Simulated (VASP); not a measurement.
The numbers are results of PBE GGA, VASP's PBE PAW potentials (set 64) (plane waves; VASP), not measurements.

Input for VASP

### POSCAR
```
Ni3Al
1
    3.5700000000     0.0000000000     0.0000000000
    0.0000000000     3.5700000000     0.0000000000
    0.0000000000     0.0000000000     3.5700000000
Al Ni
1 3
Direct
  0.0000000000   0.0000000000   0.0000000000
  0.0000000000   0.5000000000   0.5000000000
  0.5000000000   0.0000000000   0.5000000000
  0.5000000000   0.5000000000   0.0000000000
```

### INCAR
```
! general
SYSTEM =Ni3Al
PREC   =Accurate
ENCUT  =400
LREAL  =.False.   ! projection in real space or not
LASPH  =.True.   ! aspherical one-centre terms

! electronic loop
EDIFF  =1E-6   ! SCF stop (eV)
NELM   =100   ! most electronic steps
ALGO   =Normal
LMAXMIX=4   ! l cut-off of mixed one-centre charges

! smearing
ISMEAR =1
SIGMA  =0.1   ! width (eV)

! functional
GGA    =PE   ! PBE

! spin
ISPIN  =2
MAGMOM =0.0 3*0.1

! ions
ISIF   =2

! output
LWAVE  =.False.
LCHARG =.False.
LORBIT =10
```

### KPOINTS
```
kpoints
0
gamma
  8 8 8
```

POTCAR, in this order: Al Ni (PBE.64 set). Program: vasp_std.

What VASP printed:

### OUTCAR
```
 ion  position               nearest neighbor table
   1  0.000  0.000  0.000-   2 2.52   3 2.52   4 2.52   2 2.52   3 2.52   2 2.52   4 2.52   2 2.52
                             3 2.52   4 2.52   3 2.52   4 2.52
   2  0.000  0.500  0.500-   1 2.52   3 2.52   4 2.52   1 2.52   4 2.52   1 2.52   3 2.52   1 2.52
                             3 2.52   4 2.52   4 2.52   3 2.52
   3  0.500  0.000  0.500-   1 2.52   2 2.52   4 2.52   1 2.52   4 2.52   2 2.52   4 2.52   4 2.52
                             1 2.52   2 2.52   1 2.52   2 2.52
   4  0.500  0.500  0.000-   1 2.52   2 2.52   3 2.52   2 2.52   3 2.52   1 2.52   3 2.52   3 2.52
                             1 2.52   2 2.52   2 2.52   1 2.52
  LATTYP: Found a simple cubic cell.
 ALAT       =     3.5700000000
 Subroutine PRICEL returns:
 Original cell was already a primitive cell.
 Subroutine GETGRP returns: Found 48 space group operations
The static configuration has the point symmetry O_h .
The dynamic configuration has the point symmetry O_h .
The overall configuration has the point symmetry O_h .
 Subroutine INISYM returns: Found 48 space group operations
 Subroutine IBZKPT returns following result:
 Found     35 irreducible k-points:

 Following reciprocal coordinates:
            Coordinates               Weight
  0.000000  0.000000  0.000000      1.000000
  0.125000  0.000000  0.000000      6.000000
...
```

File OSZICAR:
```
       N       E                     dE             d eps       ncg     rms          rms(c)
DAV:   1     0.169106941686E+03    0.16911E+03   -0.12291E+04  2832   0.171E+03
DAV:   2    -0.166221445107E+02   -0.18573E+03   -0.17904E+03  2808   0.340E+02
DAV:   3    -0.258609758104E+02   -0.92388E+01   -0.84555E+01  3056   0.993E+01
DAV:   4    -0.260912046232E+02   -0.23023E+00   -0.22711E+00  3252   0.144E+01
DAV:   5    -0.260983108656E+02   -0.71062E-02   -0.71039E-02  3324   0.237E+00    0.194E+01
DAV:   6    -0.272869597812E+02   -0.11886E+01   -0.76588E+01  3112   0.142E+02    0.214E+01
DAV:   7    -0.219152430655E+02    0.53717E+01   -0.22312E+01  3076   0.761E+01    0.233E+00
DAV:   8    -0.219036175962E+02    0.11625E-01   -0.47397E-01  2972   0.565E+00    0.143E+00
DAV:   9    -0.218816406756E+02    0.21977E-01   -0.47401E-02  3628   0.310E+00    0.655E-01
DAV:  10    -0.218821756034E+02   -0.53493E-03   -0.14053E-03  3124   0.402E-01    0.674E-01
DAV:  11    -0.218775372957E+02    0.46383E-02   -0.49939E-03  3620   0.117E+00    0.362E-01
DAV:  12    -0.218770626448E+02    0.47465E-03   -0.11948E-03  3432   0.523E-01    0.244E-01
DAV:  13    -0.218771559701E+02   -0.93325E-04   -0.40393E-04  3068   0.291E-01    0.134E-01
DAV:  14    -0.218771547762E+02    0.11939E-05   -0.11018E-04  3744   0.152E-01    0.337E-02
DAV:  15    -0.218771718634E+02   -0.17087E-04   -0.24070E-05  3008   0.821E-02    0.157E-02
DAV:  16    -0.218771682986E+02    0.35648E-05   -0.64923E-06  3036   0.457E-02    0.120E-02
DAV:  17    -0.218771677376E+02    0.56099E-06   -0.17671E-06  1940   0.249E-02
   1 F= -.21877168E+02 E0= -.21876489E+02  d E =-.203751E-02  mag=     0.0000
```

### OUTCAR
```
------------------------ aborting loop because EDIFF is reached ----------------------------------------
  FORCE on cell =-STRESS in cart. coord.  units (eV):
  Direction    XX          YY          ZZ          XY          YZ          ZX
  --------------------------------------------------------------------------------------
  Total       -0.3128334     -0.3128334     -0.3128334     -0.0000000     -0.0000000     -0.0000000
  in kB      -11.0158749    -11.0158749    -11.0158749     -0.0000000     -0.0000000     -0.0000000
  external PRESSURE =     -11.0158749 kB  Pullay stress =       0.0000000 kB
  volume of cell :       45.50
      direct lattice vectors                 reciprocal lattice vectors
     3.570000000  0.000000000  0.000000000     0.280112045  0.000000000  0.000000000
     0.000000000  3.570000000  0.000000000     0.000000000  0.280112045  0.000000000
     0.000000000  0.000000000  3.570000000     0.000000000  0.000000000  0.280112045
 POSITION                                       TOTAL-FORCE (eV/Angst)
 -----------------------------------------------------------------------------------
      0.00000      0.00000      0.00000         0.000000      0.000000      0.000000
      0.00000      1.78500      1.78500         0.000000      0.000000      0.000000
      1.78500      0.00000      1.78500         0.000000      0.000000      0.000000
      1.78500      1.78500      0.00000         0.000000      0.000000      0.000000
 -----------------------------------------------------------------------------------
    total drift:                                0.000000     -0.000000     -0.000000
  FREE ENERGIE OF THE ION-ELECTRON SYSTEM (eV)
  ---------------------------------------------------
  free  energy   TOTEN  =       -21.8771677376 eV

  energy  without entropy=      -21.8751302283  energy(sigma->0) =      -21.87648857

 total charge

# of ion       s       p       d       tot
------------------------------------------
    1        0.407   0.389   0.000   0.796
    2        0.489   0.507   8.377   9.374
    3        0.489   0.507   8.377   9.374
    4        0.489   0.507   8.377   9.374
--------------------------------------------------
tot          1.875   1.911  25.131  28.917

 magnetization (x)

# of ion       s       p       d       tot
------------------------------------------
    1        0.000   0.000   0.000   0.000
    2        0.000   0.000  -0.000  -0.000
    3        0.000   0.000  -0.000  -0.000
    4        0.000   0.000  -0.000  -0.000
--------------------------------------------------
tot          0.000   0.000  -0.000  -0.000
```
(Selected blocks of OUTCAR.)

The compound is Ni3Al in the L1_2 structure. The cell was not relaxed at this level. Started from small moments of 0.1 μB on Ni, the run ended in the non-magnetic state. Ni3Al is a weak itinerant ferromagnet, and PBE also gives it a moment, so this is not the ground state; larger starting moments should be tried. The run is one of a series of settings (MAGMOM = 0.0 0.1 0.1 0.1 against the base run), some of them coarse on purpose.
